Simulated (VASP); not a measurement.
LuP in VASP 6.6.1, single-point calculation

INCAR

```
IBRION = -1
ENCUT = 80
GGA = PS
NBANDS = 14
LREAL = .FALSE.
NELM = 64
PREC = Accurate
SIGMA = 0.02
NSW = 0
LASPH = .TRUE.
ISMEAR = -1
LWAVE = .FALSE.
EDIFF = 1E-7
LCHARG = .FALSE.
ISIF = 2
```

KPOINTS

```
KPOINTS created by Atomic Simulation Environment
0
Gamma
8 8 8
0 0 0
```

POSCAR

```
Lu P
 1.0000000000000000
    -0.0000000000000000    2.7599572900502949    2.7599572900502949
     2.7599572900502949    0.0000000000000000    2.7599572900502949
     2.7599572900502949    2.7599572900502949   -0.0000000000000000
 Lu  P
   1   1
Cartesian
  0.0000000000000000  0.0000000000000000  0.0000000000000000
  2.7599572900502944  2.7599572900502944  2.7599572900502944
```

The recommended PBE PAW datasets give the neutral cell 14 valence electrons.

Command

```
mpirun -np 1 vasp_std
```

Problem. Predict the outcome of this run.

Solution. It converged. Results: gap between bands v and c on the k mesh -0.62 eV (bands overlap: a metal); least direct gap on the k mesh 0.25 eV; pressure -58.2 GPa. Band v is the last that the valence electrons fill when counted band by band, and c is the next.

OSZICAR

```
N       E                     dE             d eps       ncg     rms          rms(c)
DAV:   1     0.630864737032E+01    0.63086E+01   -0.22508E+03   922   0.299E+02
DAV:   2    -0.123947923989E+02   -0.18703E+02   -0.18144E+02   986   0.792E+01
DAV:   3    -0.126118619489E+02   -0.21707E+00   -0.21703E+00   980   0.786E+00
DAV:   4    -0.126122296376E+02   -0.36769E-03   -0.36768E-03   950   0.352E-01
DAV:   5    -0.126122309256E+02   -0.12880E-05   -0.12889E-05   992   0.183E-02    0.342E+01
DAV:   6    -0.117791236786E+02    0.83311E+00   -0.51799E-01   950   0.506E+00    0.206E+01
DAV:   7    -0.114945084862E+02    0.28462E+00   -0.71207E-01   992   0.612E+00    0.337E+00
DAV:   8    -0.114847065019E+02    0.98020E-02   -0.72039E-02   896   0.146E+00    0.396E-01
DAV:   9    -0.114841601265E+02    0.54638E-03   -0.25434E-03   932   0.228E-01    0.146E-01
DAV:  10    -0.114841281473E+02    0.31979E-04   -0.11830E-04   950   0.573E-02    0.912E-02
DAV:  11    -0.114841056596E+02    0.22488E-04   -0.36429E-05   944   0.286E-02    0.123E-02
DAV:  12    -0.114840982271E+02    0.74326E-05   -0.10184E-06   920   0.550E-03    0.798E-03
DAV:  13    -0.114840975126E+02    0.71442E-06   -0.28145E-07   920   0.282E-03    0.202E-03
DAV:  14    -0.114840979429E+02   -0.43030E-06   -0.26343E-08   448   0.107E-03    0.150E-04
DAV:  15    -0.114840981678E+02   -0.22491E-06   -0.19283E-09   442   0.285E-04    0.771E-05
DAV:  16    -0.114840982222E+02   -0.54342E-07   -0.13265E-10   418   0.657E-05
   1 F= -.11484098E+02 E0= -.11483970E+02  d E =-.256497E-03
```

These settings aren't sound, so the numbers aren't properties of the crystal.

The fault: cutoff far too low.

On sound settings PBEsol gives a gap of -1.09 eV on its mesh and a pressure of -2.8 GPa for the intended cell. This run's energy (σ→0) differs from it by 1200 meV an atom.

Time and hardware: the VASP run behind this (2 atoms in its input) took 3.1 s of wall time on one MPI rank of Intel Xeon Platinum 8488C. The host was shared, so the time is rough.
